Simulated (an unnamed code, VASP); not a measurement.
# SnTeSe in two plane-wave programs

Aim: how closely do two programs agree when they are given the same cell, functional and k mesh? Of the first pair: The structure shown is the start of the unnamed-code relaxation below; VASP solves that cell, so the two are compared at the walk's first step.

Method: plane waves, with VASP 6.6.1 beside it; PBE, in the unnamed code.

## (1) The structure

The cell holds 3 atoms: 1 Sn, 1 Se and 1 Te. Its edges and angles: a = 3.979 Å, b = 3.979 Å, c = 30.000 Å, α = 90.0°, β = 90.0°, γ = 120.0°. Vacuum lies along c.

## (2) the unnamed code: relaxation, PBE

The unnamed code runs on its default PAW (the set named soft_2) files.

The two programs are compared at the cell with which this relaxation starts, whose forces are those of its first step.

input.yaml

```yaml
crystal:
  lattice:
    - [3.9791542015, 0.0, 0.0]
    - [-1.9895771008, 3.4460486241, 0.0]
    - [0.0, 0.0, 30.0]
  atoms:
    - { symbol: Sn, position: [0.0, 0.0, 0.3357269005] }
    - { symbol: Se, position: [0.3333333333, 0.6666666667, 0.3876522701] }
    - { symbol: Te, position: [0.6666666667, 0.3333333333, 0.273287496] }
  periodic: [true, true, false]
kpoints:
  mp_grid: { grid: [12, 12, 1] }
hamiltonian:
  xc: pbe
scf:
  occupations: { method: gaussian, width: 0.1 }
output:
  forces: true
  stress: true
  eigenvalues: true
  write_density: true
  write_potential: true
  elf: true
  volumetric_format: npy
relax:
  adjacent_minimum: "off"
  f_tol: 0.005
  max_steps: 80
  cell: { stress_2d_tol: 0.02 }
```

Launch:

```bash
dft run input.yaml --threads 8 --pin off --max-ram 14336MiB --backend cpu --events-out ev --progress --plain --runs-dir out
```

Numbers of over 12 decimals in the logs are rounded to 6 here.

What it wrote:

```text
Engine: dft, aarch64-unknown-linux-gnu
Pseudopotentials: kind: paw
Pseudopotential: Sn, paw, valence charge 14, recommended cutoff 420 eV (normal), Sn.paw
Pseudopotential: Se, paw, valence charge 16, recommended cutoff 420 eV (normal), Se.paw
Pseudopotential: Te, paw, valence charge 16, recommended cutoff 420 eV (normal), Te.paw
Functional definition: PBE
  parameter kappa = 0.804
  parameter beta = 0.066725
  exchange = pbe_x(kappa = kappa, mu = beta*pi^2/3)
  correlation = pbe_c(beta = beta)
Crystal: 3 atoms, lattice volume = 411.371 Å³
Basis set: ecut = 420 eV, 8117 PW (Γ), exchange–correlation on 54×54×432 points (8 copies of the dense FFT grid, shifted against one another)
Bands: 28, of which v1, the nominal top of the filled ones, is band 23 counted from 1 (22 counted from 0)
Symmetry: 6 space group operations
Space group: P3m1 (ITA 156), of the structure as read, at distance tolerance 7.4e-5 Å
k-points: 19 of 144 (time reversal used)
Non-local potential: Sn, projectors of the file, l = 0: 2, l = 1: 2, l = 2: 2, l = 3: 2
Non-local potential: Se, projectors of the file, l = 0: 2, l = 1: 2, l = 2: 3, l = 3: 1
Non-local potential: Te, projectors of the file, l = 0: 2, l = 1: 2, l = 2: 2, l = 3: 2
PAW form: soft (Blöchl's): semilocal exchange-correlation on the pseudo side does not see the compensation charge
PAW one-centre angular grid: Sn, 590 points (default); XC on 64 Gauss nodes
PAW one-centre angular grid: Se, 590 points (default); XC on 64 Gauss nodes
PAW one-centre angular grid: Te, 590 points (default); XC on 64 Gauss nodes
Initial density: superposition of atomic densities (neutral atoms: chi_scale 0, normalization atom), corrected by the library's trained network
Initial wavefunctions: pseudopotential atomic-orbital guess
Functional: x = pbe(κ = 0.804, μ = 0.219515), c = pbe(β = 0.066725)
SCF iter   1: F=—  HF=-18473.785675 eV  |F-HF|=—  |Δ(HF+E_count)|=         —  Δρ=1.89e-3  dr2=1.72e-1  ethr=1.77e-3  ⟨swp⟩=14.7  Hψ=3700  notcnv=0
preconditioner: auto → LDOS  [metal: Δε(μ)=0.109 eV  Ē_g=8.799 eV  σ=0.100 eV  W_gap=0.45  n_scr=48 (ndim 8)  ℏωp=7.3 eV  f_vac=0.756  D(μ)=1.27/eV (n_scr^D=6)  β→1.0]
SCF iter   2: F=—  HF=-18473.778979 eV  |F-HF|=—  |Δ(HF+E_count)|=   6.70e-3  Δρ=1.06e-3  dr2=3.43e-2  ethr=3.75e-4  ⟨swp⟩=2.9  Hψ=852  notcnv=0  defer=14
SCF iter   3: F=—  HF=-18473.774363 eV  |F-HF|=—  |Δ(HF+E_count)|=   4.62e-3  Δρ=3.64e-4  dr2=1.12e-3  ethr=7.45e-5  ⟨swp⟩=3.2  Hψ=928  notcnv=0  defer=14
SCF iter   4: F=—  HF=-18473.774201 eV  |F-HF|=—  |Δ(HF+E_count)|=   1.62e-4  Δρ=6.42e-5  dr2=3.52e-5  ethr=2.43e-6  ⟨swp⟩=3.1  Hψ=946  notcnv=0  defer=14
SCF iter   5: F=—  HF=-18473.774256 eV  |F-HF|=—  |Δ(HF+E_count)|=   5.44e-5  Δρ=1.99e-5  dr2=3.49e-6  ethr=7.65e-8  ⟨swp⟩=3.1  Hψ=969  notcnv=0  defer=14
SCF iter   6: F=—  HF=-18473.774257 eV  |F-HF|=—  |Δ(HF+E_count)|=   1.66e-6  Δρ=8.94e-6  dr2=8.16e-7  ethr=7.58e-9  ⟨swp⟩=3.2  Hψ=903  notcnv=0  defer=14
SCF iter   7: F=-18473.774258 eV  HF=-18473.774257 eV  |F-HF|=6.28e-8  |Δ(HF+E_count)|=   1.33e-7  Δρ=2.55e-6  dr2=3.74e-8  ethr=2.17e-10  ⟨swp⟩=21.1  Hψ=5416  notcnv=0
SCF 1 converged in 7 iterations: F = -18473.774258 eV  dr2 = 3.74e-8
  greatest PAW one-centre occupation: 1.000 electrons in one spin orbital (limit 2), on the Se atom at site 1 (counted from 0), in its partial waves of l = 2
relax step   1: F+E_penalty+E_count = -18473.77425754 eV  Δ(F+E_penalty+E_count) = +0.000e0 eV  max|allowed force component| = 1.366e-1 eV/Å  Δτ_max = 0.0000 Å  P = +0.024 N/m  Ω = 411.371 Å³  fix = [c, alpha, beta]  reactions: c +0.000 N/m  (7 SCF iters, dr2 threshold 1.00e-7 eV, accepted)
[...]
relax step   3: F+E_penalty+E_count = -18473.77590995 eV  Δ(F+E_penalty+E_count) = -1.395e-4 eV  max|allowed force component| = 4.007e-2 eV/Å  Δτ_max = 0.0071 Å  P = -0.002 N/m  Ω = 413.335 Å³  energy of the carried Pulay correction = -8.077e-5 eV  fix = [c, alpha, beta]  reactions: c -0.000 N/m  (4 SCF iters, dr2 threshold 1.41e-7 eV, accepted)
[...]
relax step   4: F+E_penalty+E_count = -18473.77598544 eV  Δ(F+E_penalty+E_count) = -7.549e-5 eV  max|allowed force component| = 1.774e-2 eV/Å  Δτ_max = 0.0054 Å  P = -0.016 N/m  Ω = 413.946 Å³  energy of the carried Pulay correction = -1.058e-4 eV  fix = [c, alpha, beta]  reactions: c -0.000 N/m  (4 SCF iters, dr2 threshold 1.00e-7 eV, accepted)
[...]
relax step   5: F+E_penalty+E_count = -18473.77601448 eV  Δ(F+E_penalty+E_count) = -2.904e-5 eV  max|allowed force component| = 1.809e-4 eV/Å  Δτ_max = 0.0012 Å  P = -0.000 N/m  Ω = 413.717 Å³  energy of the carried Pulay correction = -9.641e-5 eV  fix = [c, alpha, beta]  reactions: c -0.000 N/m  (4 SCF iters, dr2 threshold 1.97e-8 eV, accepted)
[...]
relax step   6: F+E_penalty+E_count = -18473.77611644 eV  Δ(F+E_penalty+E_count) = -1.020e-4 eV  max|allowed force component| = 1.949e-4 eV/Å  Δτ_max = 0.0000 Å  P = -0.000 N/m  Ω = 413.717 Å³  fix = [c, alpha, beta]  reactions: c -0.000 N/m  stress off target by 4.01e-4 N/m on what of the cell is left free  SCF on the basis re-selected at this cell (its energy is not comparable with the rows above)  (8 SCF iters)
basis re-selected at this cell: Δ(F+E_penalty+E_count) = -1.020e-4 eV, ΔP = +0.000 N/m vs the last step (what re-selecting the basis moved, of the pressure what is left beyond the Pulay correction that the steps carried, after the strain that the cell walked since its last selection, with what the two solves' SCF thresholds leave and, on support functions, any second-order correction that the steps lacked; it is no m [...]
SCF converged after 8 iterations
Free energy (F): -18473.776116 eV
Harris-Foulkes:  -18473.776116 eV  (|F-HF|=3.13e-10)
Internal energy: -18473.769887 eV  (E = F + TS)
E sigma→0 (E₀):  -18473.773002 eV
Entropy (-TS):   -0.006229 eV (-2.076 meV/atom)
Fermi energy:    -5.222227 eV
--- Per-component energies (eV) ---
  E_band       = -1374.613910
  E_kinetic    = 484.426372
  E_local      = -84790.096515  (includes V_loc(G=0)·N_el)
  E_nonlocal   = -937.063511
  E_hartree    = 42343.080116
  E_xc         = -608.868056
  E_vxc        = -295.704872  (∫ρ·V_xc dr)
  E_paw        = -10713.775252  (= ΣΔE_a)
  E_vpaw       = -522.334806  (= ΣTr[D̂ρ^β])
  E_aug_tail   = -0.000782  (compensation charges beyond the density's cutoff)
  E_ewald      = 35748.527740
  E_smearing   = -0.006229  (= −TS)
  E_closure    = 0.000000  (closes the sum)
  Σ components = -18473.776116   (vs F -18473.776116, Δ=0.00e0)
--- Forces (eV/Å), atoms counted from 1 ---
  atom   1  Sn     0.00000000     0.00000000     0.00019490
  atom   2  Se    -0.00000000    -0.00000000    -0.00017232
  atom   3  Te     0.00000000    -0.00000000    -0.00002251
  max |Σ_I F_I| component: 6.87e-8 eV/Å
--- 2D stress c σ (N/m, compression-positive) ---
       -0.000401      -0.000000      -0.000000
       -0.000000      -0.000401       0.000000
       -0.000000       0.000000      -0.000000
  P = ½ c Tr σ = -0.0004 N/m
--- Band table (eV; the first three rows and the last of 19) ---
  k-point 0: bands = [... 19 lower, -6.4008, -6.4008, -5.1498, -5.1498, -4.5731, -2.5091, -1.6517, -1.6517, ... 1 higher]
  k-point 1: bands = [... 19 lower, -6.8377, -6.5332, -5.6897, -5.1930, -4.1790, -2.2007, -1.6727 (-1.6727°), -1.5019, ... 1 higher]
  k-point 2: bands = [... 19 lower, -6.8508, -6.8473, -6.5024, -5.3195, -3.9203, -2.2351, -1.1576 (-1.1576°), -1.0139, ... 1 higher]
  k-point 18: bands = [... 19 lower, -9.0028, -8.8070, -6.6599, -6.3930, -4.4671, -1.3218, -0.7845, -0.0757, ... 1 higher]
  ° read free of the cell's end (the report's vacuum.weakly_bound_levels)
--- Relaxed structure (5 steps of the walk, 5 accepted, 1 SCFs on fresh bases) ---
  F+E_penalty+E_count = -18473.77611644 eV   max|allowed force component| = 1.949e-4 eV/Å   (the final SCF, on the basis selected at the relaxed cell)
  cell:  # Å, volume = 413.7167 Å³
    - [3.990484, 2.8949777095153802e-11, 0]
    - [-1.995242, 3.455861, 0]
    - [0, 0, 30.0]
  atoms:
    - { symbol: Sn, position: [-4.290759103548744e-19, 1.0726897759343603e-19, 0.335342] }
    - { symbol: Se, position: [0.333333, 0.666667, 0.387388] }
    - { symbol: Te, position: [0.666667, 0.333333, 0.273936] }
```

It took 18 s on 8 threads of Arm Neoverse V2, shared host.

## (3) VASP: single point, PBE, start cell, pair 1

The same cell, functional, mesh and smearing now go to VASP, with its own data sets.

Lines of VASP's logs that name or quote its potential files are left out.

INCAR

```
SYSTEM = SnTeSe
PREC = Accurate
ENCUT = 400
EDIFF = 1E-06
NELM = 120
ISMEAR = 0
SIGMA = 0.1
LREAL = .FALSE.
ALGO = Normal
GGA = PE
NBANDS = 19
LORBIT = 11
LWAVE = .FALSE.
LCHARG = .FALSE.
ISIF = 2
LDIPOL = .TRUE.
IDIPOL = 3
DIPOL = 0.5 0.5 0.332
LVHAR = .TRUE.
LASPH = .TRUE.
GGA_COMPAT = .FALSE.
NELMDL = -8
KPAR = 2
```

POSCAR

```
SnTeSe
1.0
    3.9791540000      0.0000000000      0.0000000000
   -1.9895770000      3.4460490000      0.0000000000
    0.0000000000      0.0000000000     30.0000000000
Sn Se Te
1 1 1
Direct
    0.0000000000      0.0000000000      0.3357269000
    0.3333333333      0.6666666667      0.3876522667
    0.6666666667      0.3333333333      0.2732875000
```

KPOINTS

```
Automatic mesh
0
Gamma
12 12 1
0 0 0
```

PAW data sets: Sn_d, Se and Te (PBE family, release 64).

Launch:

```bash
mpirun -np 2 vasp_std
```

What it wrote:

```text
[banner, memory and clock lines left out]
running    2 mpi-ranks, on    1 nodes
 distrk:  each k-point on    1 cores,    2 groups
 distr:  one band on    1 cores,    1 groups

 POSCAR found type information on POSCAR SnSeTe
 POSCAR found :  3 types and       3 ions
 LDA part: xc-table for (Slater+PW92), standard interpolation
 POSCAR, INCAR and KPOINTS ok, starting setup
 FFT: planning ... GRIDC
 FFT: planning ... GRID_SOFT
 FFT: planning ... GRID
 WAVECAR not read
 entering main loop
       N       E                     dE             d eps       ncg     rms          rms(c)
DAV:   1     0.154258496334E+03    0.15426E+03   -0.91231E+03   874   0.821E+02
DAV:   2     0.515613280234E+01   -0.14910E+03   -0.14645E+03   969   0.204E+02
DAV:   3    -0.107089742071E+02   -0.15865E+02   -0.15794E+02   944   0.760E+01
DAV:   4    -0.111815355829E+02   -0.47256E+00   -0.47199E+00   999   0.160E+01
DAV:   5    -0.111929535115E+02   -0.11418E-01   -0.11418E-01  1048   0.218E+00
DAV:   6    -0.111930731453E+02   -0.11963E-03   -0.11963E-03  1010   0.204E-01
DAV:   7    -0.111930779127E+02   -0.47674E-05   -0.47671E-05  1091   0.365E-02
DAV:   8    -0.111930779815E+02   -0.68881E-07   -0.68830E-07   903   0.453E-03    0.571E+00
DAV:   9    -0.110246653648E+02    0.16841E+00   -0.57497E-01   952   0.608E+00    0.345E+00
DAV:  10    -0.110270099242E+02   -0.23446E-02   -0.40011E-01   845   0.348E+00    0.919E-01
DAV:  11    -0.110130471276E+02    0.13963E-01   -0.15797E-01   841   0.177E+00    0.323E-01
DAV:  12    -0.110118242495E+02    0.12229E-02   -0.79394E-03   845   0.697E-01    0.215E-01
DAV:  13    -0.110118433373E+02   -0.19088E-04   -0.26784E-03   899   0.228E-01    0.105E-01
DAV:  14    -0.110117908797E+02    0.52458E-04   -0.11545E-03   911   0.157E-01    0.408E-02
[...]
DAV:  20    -0.110120059533E+02   -0.95144E-05   -0.10759E-06   803   0.356E-03    0.359E-03
DAV:  21    -0.110120154874E+02   -0.95341E-05   -0.18722E-07   769   0.176E-03    0.192E-03
DAV:  22    -0.110120249451E+02   -0.94577E-05   -0.26392E-07   737   0.217E-03    0.438E-04
DAV:  23    -0.110120302923E+02   -0.53472E-05   -0.11176E-07   781   0.113E-03    0.985E-04
DAV:  24    -0.110120330896E+02   -0.27973E-05   -0.30785E-08   767   0.672E-04    0.294E-04
DAV:  25    -0.110120341662E+02   -0.10766E-05   -0.30257E-08   769   0.445E-04    0.193E-04
DAV:  26    -0.110120352285E+02   -0.10623E-05   -0.12438E-08   713   0.309E-04    0.145E-04
DAV:  27    -0.110120353831E+02   -0.15462E-06   -0.36127E-10   592   0.129E-04
   1 F= -.11012035E+02 E0= -.11009341E+02  d E =-.538824E-02
```

OUTCAR, selected parts (step 3):

```text
ion  position               nearest neighbor table
   1  0.000  0.000  0.336-   2 2.78   2 2.78   2 2.78   3 2.96   3 2.96   3 2.96
   2  0.333  0.667  0.388-   1 2.78   1 2.78   1 2.78
   3  0.667  0.333  0.273-   1 2.96   1 2.96   1 2.96

  LATTYP: Found a hexagonal cell.
 ALAT       =     3.9791540000
 C/A-ratio  =     7.5392910151

 Subroutine GETGRP returns: Found  6 space group operations
 (whereof  6 operations were pure point group operations)

The static configuration has the point symmetry C_3v.

 Found     19 irreducible k-points:

   k-points           NKPTS =     19   k-points in BZ     NKDIM =     19   number of bands    NBANDS=     19

   dimension x,y,z NGX =    28 NGY =   28 NGZ =  196
   dimension x,y,z NGXF=    56 NGYF=   56 NGZF=  392

   ENCUT  =  400.0 eV  29.40 Ry    5.42 a.u.   6.49  6.49 48.92*2*pi/ulx,y,z

   NELECT =      26.0000    total number of electrons

 k-points in reciprocal lattice and weights: Automatic mesh
   0.00000000  0.00000000  0.00000000       0.007
   0.08333333  0.00000000  0.00000000       0.042
   0.16666667  0.00000000  0.00000000       0.042
   0.25000000  0.00000000  0.00000000       0.042
   0.33333333  0.00000000  0.00000000       0.042
   0.41666667  0.00000000  0.00000000       0.042
   0.50000000  0.00000000  0.00000000       0.021
   0.08333333  0.08333333  0.00000000       0.042
   0.16666667  0.08333333  0.00000000       0.083
[...]
0.33333333  0.25000000  0.00000000       0.083
   0.33333333  0.33333333  0.00000000       0.014

 dipolmoment           0.000000      0.000000      0.024948 electrons x Angstroem

 average (electrostatic) potential at core
       1-110.2413       2 -61.1026       3 -96.9595

 E-fermi :  -2.9505

 k-point     1 :       0.0000    0.0000    0.0000
  band No.  band energies     occupation
    ...
      7     -14.4531      2.00000
      8      -9.0766      2.00000
      9      -4.6962      2.00000
     10      -4.1793      2.00000
     11      -4.1793      2.00000
     12      -2.8316      0.09266
     13      -2.8316      0.09266
     14      -2.3471      0.00000
     15      -0.2205      0.00000
     16       0.6080      0.00000
    ...

 k-point     2 :       0.0833    0.0000    0.0000
  band No.  band energies     occupation
    ...
      8      -9.0852      2.00000
      9      -4.7082      2.00000
     10      -4.6381      2.00000
     11      -4.3072      2.00000
     12      -3.3857      2.00000
     13      -2.8825      0.33618
     14      -1.9478      0.00000
     15       0.0739      0.00000
     16       0.5839      0.00000
     17       0.7561      0.00000
    ...

 k-point     3 :       0.1667    0.0000    0.0000
  band No.  band energies     occupation
    ...
      9      -5.5698      2.00000
     10      -4.6387      2.00000
     11      -4.6137      2.00000
     12      -4.2407      2.00000
     13      -3.0235      1.69828
     14      -1.6858      0.00000
     15       0.0083      0.00000
     16       1.0936      0.00000
     17       1.2296      0.00000
     18       2.0010      0.00000
    ...

  Total        0.0171038      0.0171038     -0.1657592      0.0000000     -0.0000000      0.0000000
  in kB        0.0666146      0.0666146     -0.6455869      0.0000000     -0.0000000      0.0000000
  external PRESSURE =      -0.1707859 kB  Pullay stress =       0.0000000 kB

  energy-cutoff  :      400.00
  volume of cell :      411.37
      direct lattice vectors                 reciprocal lattice vectors
     3.979154000  0.000000000  0.000000000     0.251309701  0.145093700  0.000000000
    -1.989577000  3.446049000  0.000000000     0.000000000  0.290187400  0.000000000
     0.000000000  0.000000000 30.000000000     0.000000000  0.000000000  0.033333333

 POSITION                                       TOTAL-FORCE (eV/Angst)
 -----------------------------------------------------------------------------------
      0.00000      0.00000     10.07181        -0.000000      0.000000     -0.138336
     -0.00000      2.29737     11.62957         0.000000      0.000000      0.034474
      1.98958      1.14868      8.19863        -0.000000      0.000000      0.103862
 -----------------------------------------------------------------------------------
    total drift:                               -0.000000     -0.000001      0.000298

  FREE ENERGIE OF THE ION-ELECTRON SYSTEM (eV)
  ---------------------------------------------------
  free  energy   TOTEN  =       -11.0120353831 eV

  energy  without entropy=      -11.0066471393  energy(sigma->0) =      -11.00934126

 vacuum level on the upper side and lower side of the slab         2.389         2.059

 total charge
# of ion       s       p       d       tot
------------------------------------------
    1        1.110   0.957  10.056  12.123
    2        1.484   2.273   0.022   3.779
    3        1.399   1.938   0.025   3.362
--------------------------------------------------
tot          3.994   5.168  10.103  19.265

[... 3 further parts left out ...]
```

The run ends at a pressure of -0.02 GPa, with forces up to 0.14 eV/Å.

## (4) Side by side

Known differences besides the potentials themselves: the unnamed code cuts the interaction across the vacuum, VASP repeats the sheet with a dipole correction (LDIPOL); the data sets hold 46 valence electrons in the unnamed code (on its default PAW (the set named soft_2) files) and 26 in VASP; the cutoff is 420 eV in the unnamed code and 400 eV in VASP. Total energies have different zeros and are not compared.

Forces (eV/Å; atoms numbered as in POSCAR):

```
atom       unnamed x, y, z          VASP x, y, z
 Sn1  0.000, 0.000, -0.137  0.000, 0.000, -0.138
 Se2   0.000, 0.000, 0.022   0.000, 0.000, 0.034
 Te3   0.000, 0.000, 0.115   0.000, 0.000, 0.104
```

The forces differ by 5.7 meV/Å r.m.s., which is 9.7 % of the r.m.s. force of 0.059 eV/Å (both taken over all components). Where the cell holds vacuum, a pressure given here is an average over it and none of the material.

## (5) the unnamed code: relaxation, PBE

This run makes the geometry at which the two programs are then compared.

The structure compared here is the end of the unnamed-code relaxation.

This is the run of step 2 again, met here at its other cell.

(Continued in part 2 of 2.)

[Lines on the potential files, build, host, timing and source positions are cut from VASP's logs without a mark.]

[Logs are printed without paths, hosts, clocks, repeated set-up lines and the standing remarks that a program may print on its own settings, such as how far it seeks lower states.]

[Hosts, paths, dates, database ids (printed as entryN), source tags and the programs' standing remarks are cut or masked in the printed files.]

[VASP runs that did not converge can be left out without a line of their own.]
